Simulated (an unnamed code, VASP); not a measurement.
**One calculation of BePtC3, two programs**

INCAR

```
SYSTEM = BePtC3
ALGO = Fast
EDIFF = 1E-7
EDIFFG = -0.01
ENCUT = 600
GGA = PE
IBRION = 2
ISIF = 3
ISMEAR = 0
LASPH = .True.
LCHARG = .False.
LREAL = .False.
LWAVE = .False.
NELM = 60
NSW = 100
PREC = Accurate
SIGMA = 0.1
```

File KPOINTS:

```
k-points
0
Gamma
  10 10 10
  0 0 0
```

File POSCAR:

```
BePtC3
1.0
    3.6083015004      0.0000000000      0.0000000000
    0.0000000000      3.6083015004      0.0000000000
    0.0000000000      0.0000000000      3.6083015004
Be Pt C
1 1 3
Direct
    0.5000000000      0.5000000000      0.5000000000
    0.0000000000      0.0000000000      0.0000000000
    0.5000000000      0.5000000000      0.0000000000
    0.0000000000      0.5000000000      0.5000000000
    0.5000000000      0.0000000000      0.5000000000
```

Input for the unnamed code:

```yaml
crystal:
  lattice:
    - [3.6083015004, 0.0, 0.0]
    - [0.0, 3.6083015004, 0.0]
    - [0.0, 0.0, 3.6083015004]
  atoms:
    - { symbol: Be, position: [0.5, 0.5, 0.5] }
    - { symbol: Pt, position: [0.0, 0.0, 0.0] }
    - { symbol: C, position: [0.5, 0.5, 0.0] }
    - { symbol: C, position: [0.0, 0.5, 0.5] }
    - { symbol: C, position: [0.5, 0.0, 0.5] }
basis:
  ecutwfc: 420
kpoints:
  mp_grid: { grid: [10, 10, 10] }
hamiltonian:
  xc: pbe
scf:
  occupations: { method: gaussian, width: 0.1 }
output:
  forces: true
  stress: true
  eigenvalues: true
relax:
  adjacent_minimum: "off"
  f_tol: 0.01
  max_steps: 80
  cell: { stress_tol: 0.05 }
```

Change from the starting cell: species swapped into the Rb3AuO type (Pm-3m, No. 221).

Alike in both runs: task relaxation of cell and atoms; functional PBE; k mesh 10 × 10 × 10; occupations gaussian, width 0.1 eV; no spin polarisation.

|  | VASP | unnamed code |
| --- | --- | --- |
| version | VASP 6.6.1 | unnamed code |
| potentials or method | VASP PAW PBE potentials, release 64 (Be, Pt, C) | scalar-relativistic, plane waves, PAW |
| plane-wave cutoff (eV) | 600 | 420 |
| valence electrons in the cell | 24 | 32 |

```csv
,VASP,unnamed code,unnamed code less VASP
"gap on the k mesh at the Fermi level, each at its own relaxed structure (eV)",none,none,-
relaxed volume (Å³/atom),9.40,9.40,0.000
relaxed cell length with the largest relative difference (Å),3.608,3.608,0.0000
```

A gap of «none» marks a metal or a gap that the smearing closes. The two sets of potentials don't hold the same shells in valence.

Caveats: the relaxation stopped at its first step, so nothing moved. The runs have no spin-orbit coupling, so splittings on Pt are missing.

Time and hardware:

|  | unnamed code | VASP |
| --- | --- | --- |
| wall time | 7.3 s | not given |
| run on | 1 thread | 1 core |
| processor | Intel Xeon Platinum 8259CL (Skylake/Cascade Lake) | Intel Xeon 6975P-C (Granite Rapids) |
| launch command | `dft run input.yaml --threads 1 --pin off --max-ram 2048MiB --backend cpu --events-out ev --progress --plain --runs-dir out` | `mpirun -np 1 vasp_std > vasp.out` |

Each time is that of a single run on a shared host, so it is rough. The unnamed code's time covers its whole relaxation, of 2 steps. The unnamed code was a development build. These times show the scale of the cost.
